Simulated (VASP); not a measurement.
Take BN (wurtzite), without spin-orbit terms, in VASP with PAW potentials, and its band gap.

**Question.** One run gives 5.71 eV. Which level is it?
A) PBE (own cell)
B) PBE-D4 (own cell)
C) revTPSS (own cell)
D) SCAN (PBEsol cell)

**Answer.** D, SCAN (PBEsol cell).  The others give 5.19 (PBE-D4 (own cell)), 5.06 (revTPSS (own cell)), 5.21 (PBE (own cell)).

Only levels that ran to the end are used. Left out are those held back, those with too coarse a band path, GW runs whose mesh misses a band edge, hybrids' fits of cells that aren't cubic and levels without matching references; a question may draw on a part of the rest.

The compound is BN in the wurtzite structure, a metastable high-pressure form.
